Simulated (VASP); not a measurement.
Output of a VASP run:

OUTCAR:
```
 ion  position               nearest neighbor table
   1  0.000  0.000  0.000-   2 2.47   2 2.47   2 2.47   2 2.47   2 2.47   2 2.47
   2  0.500  0.500  0.500-   1 2.47   1 2.47   1 2.47   1 2.47   1 2.47   1 2.47
  LATTYP: Found a face centered cubic cell.
 ALAT       =     4.9347852156
 Subroutine PRICEL returns:
 Original cell was already a primitive cell.
 Subroutine GETGRP returns: Found 48 space group operations
The static configuration has the point symmetry O_h .
The dynamic configuration has the point symmetry O_h .
 Subroutine INISYM returns: Found 48 space group operations
 Subroutine IBZKPT returns following result:
 Found     47 irreducible k-points:

 Following reciprocal coordinates:
            Coordinates               Weight
  0.000000  0.000000  0.000000      1.000000
  0.100000  0.000000  0.000000      8.000000
  0.200000  0.000000  0.000000      8.000000
  0.300000  0.000000  0.000000      8.000000
  0.400000  0.000000  0.000000      8.000000
  0.500000  0.000000  0.000000      4.000000
  0.100000  0.100000  0.000000      6.000000
  0.200000  0.100000  0.000000     24.000000
  0.300000  0.100000  0.000000     24.000000
  0.400000  0.100000  0.000000     24.000000
  0.500000  0.100000  0.000000     24.000000
 -0.400000  0.100000  0.000000     24.000000
 -0.300000  0.100000  0.000000     24.000000
 -0.200000  0.100000  0.000000     24.000000
 -0.100000  0.100000  0.000000     12.000000
  0.200000  0.200000  0.000000      6.000000
  0.300000  0.200000  0.000000     24.000000
  0.400000  0.200000  0.000000     24.000000
  0.500000  0.200000  0.000000     24.000000
 -0.400000  0.200000  0.000000     24.000000
 -0.300000  0.200000  0.000000     24.000000
 -0.200000  0.200000  0.000000     12.000000
  0.300000  0.300000  0.000000      6.000000
  0.400000  0.300000  0.000000     24.000000
  0.500000  0.300000  0.000000     24.000000
 -0.400000  0.300000  0.000000     24.000000
 -0.300000  0.300000  0.000000     12.000000
  0.400000  0.400000  0.000000      6.000000
  0.500000  0.400000  0.000000     24.000000
 -0.400000  0.400000  0.000000     12.000000
  0.500000  0.500000  0.000000      3.000000
  0.300000  0.200000  0.100000     24.000000
  0.400000  0.200000  0.100000     48.000000
  0.500000  0.200000  0.100000     48.000000
 -0.400000  0.200000  0.100000     24.000000
  0.400000  0.300000  0.100000     24.000000
  0.500000  0.300000  0.100000     48.000000
 -0.400000  0.300000  0.100000     48.000000
 -0.300000  0.300000  0.100000     48.000000
 -0.200000  0.300000  0.100000     24.000000
   k-points           NKPTS =     47   k-points in BZ     NKDIM =     47   number of bands    NBANDS=     11
   number of dos      NEDOS =    601   number of ions     NIONS =      2
   total plane-waves  NPLWV =  21952
   dimension x,y,z NGX =    28 NGY =   28 NGZ =   28
   dimension x,y,z NGXF=    56 NGYF=   56 NGZF=   56
   ions per type =               1   1
   PREC   = accura    normal or accurate (medium, high low for compatibility)
   ISTART =      0    job   : 0-new  1-cont  2-samecut
   ICHARG =      2    charge: 1-file 2-atom 10-const
   ISPIN  =      1    spin polarized calculation?
   LNONCOLLINEAR =      F non collinear calculations
   LSORBIT =      F    spin-orbit coupling
   INIWAV =      1    electr: 0-lowe 1-rand  2-diag
   ENCUT  =  520.0 eV  38.22 Ry    6.18 a.u.   6.49  6.49  6.49*2*pi/ulx,y,z
   NELM   =    100;   NELMIN=  2; NELMDL= -5     # of ELM steps
   EDIFF  = 0.1E-06   stopping-criterion for ELM
   LREAL  =      F    real-space projection
   NLSPLINE    = F    spline interpolate recip. space projectors
   LMAXMIX     =    6 max onsite mixed and CHGCAR
   VOSKOWN=      0    Vosko Wilk Nusair interpolation
   EDIFFG = 0.1E-05   stopping-criterion for IOM
   NSW    =      0    number of steps for IOM
   NBLOCK =      1;   KBLOCK =      1    inner block; outer block
   IBRION =     -1    ionic relax: 0-MD 1-quasi-New 2-CG
...
```

### OSZICAR
```
       N       E                     dE             d eps       ncg     rms          rms(c)
DAV:   1     0.916603771439E+02    0.91660E+02   -0.62192E+03  1098   0.121E+03
DAV:   2    -0.661373495384E+01   -0.98274E+02   -0.92002E+02  1560   0.328E+02
DAV:   3    -0.150025264242E+02   -0.83888E+01   -0.82650E+01  1628   0.957E+01
DAV:   4    -0.151495389275E+02   -0.14701E+00   -0.14653E+00  1633   0.103E+01
DAV:   5    -0.151512514924E+02   -0.17126E-02   -0.17121E-02  1503   0.854E-01    0.175E+01
DAV:   6    -0.132859479503E+02    0.18653E+01   -0.12870E+01  1648   0.304E+01    0.175E+01
DAV:   7    -0.132018512613E+02    0.84097E-01   -0.50325E-01  1580   0.691E+00    0.105E+01
DAV:   8    -0.132131682211E+02   -0.11317E-01   -0.77106E-02  1609   0.373E+00    0.464E-01
DAV:   9    -0.132130817190E+02    0.86502E-04   -0.26067E-03  1300   0.487E-01    0.131E-01
DAV:  10    -0.132134616953E+02   -0.37998E-03   -0.62836E-04  1494   0.280E-01    0.708E-02
DAV:  11    -0.132134689506E+02   -0.72553E-05   -0.23900E-05  1622   0.620E-02    0.217E-02
DAV:  12    -0.132134722244E+02   -0.32738E-05   -0.66952E-06  1166   0.247E-02    0.131E-03
DAV:  13    -0.132134723566E+02   -0.13223E-06   -0.20534E-07  1470   0.466E-03    0.126E-03
DAV:  14    -0.132134724302E+02   -0.73527E-07   -0.29801E-08   694   0.161E-03
   1 F= -.13747396E+02 E0= -.13747396E+02  d E =0.000000E+00
```

OUTCAR:
```
------------------------ aborting loop because EDIFF is reached ----------------------------------------
  Edisp (eV):   -0.53392
  FORCE on cell =-STRESS in cart. coord.  units (eV):
  Direction    XX          YY          ZZ          XY          YZ          ZX
  --------------------------------------------------------------------------------------
  Total       0.00392     0.00392     0.00392    -0.00000    -0.00000     0.00000
  in kB       0.20918     0.20918     0.20918    -0.00000    -0.00000     0.00000
  external pressure =        0.21 kB  Pullay stress =        0.00 kB
  volume of cell :       30.04
      direct lattice vectors                 reciprocal lattice vectors
     0.000000000  2.467392608  2.467392608    -0.202643065  0.202643065  0.202643065
     2.467392608  0.000000000  2.467392608     0.202643065 -0.202643065  0.202643065
     2.467392608  2.467392608  0.000000000     0.202643065  0.202643065 -0.202643065
  FREE ENERGIE OF THE ION-ELECTRON SYSTEM (eV)
  ---------------------------------------------------
  free  energy   TOTEN  =       -13.7473961941 eV

  energy  without entropy=      -13.7473961941  energy(sigma->0) =      -13.74739619

 total charge

# of ion       s       p       d       tot
------------------------------------------
    1        0.347   6.953   1.004   8.303
    2        1.558   3.456   0.000   5.014
--------------------------------------------------
tot          1.905  10.409   1.004  13.317
```
(Selected blocks of OUTCAR.)

### POSCAR
```
EuO
1
    0.0000000000     2.4673926078     2.4673926078
    2.4673926078     0.0000000000     2.4673926078
    2.4673926078     2.4673926078     0.0000000000
Eu O
1 1
Direct
  0.0000000000   0.0000000000   0.0000000000
  0.5000000000   0.5000000000   0.5000000000
```

Problem. Reconstruct the remaining input files.

Solution. This is not unique; one that fits is the input of the run itself, PBE GGA with D4 dispersion, plane waves, VASP's PBE PAW potentials (set 64).

**KPOINTS**
```
Automatic mesh
0
Gamma
10 10 10
0 0 0
```

**INCAR**
```
SYSTEM = EuO
PREC = Accurate
ENCUT = 520
EDIFF = 1E-7
NELM = 100
ALGO = Normal
LREAL = .FALSE.
LASPH = .TRUE.
ISMEAR = -5
GGA = PE
IVDW = 13
LMAXMIX = 6
LWAVE = .FALSE.
LCHARG = .TRUE.
LORBIT = 11
NEDOS = 601
ISIF = 2
```

POTCAR, in this order: Eu_2 O (PBE.64 set). Program: vasp_std.

The 4f electrons are frozen in the core of the lanthanide potential, so 4f levels, which can set the real gap, and their magnetism are missing.

The compound is EuO in the rock salt structure. It was relaxed first, which changed the volume by -12 %.
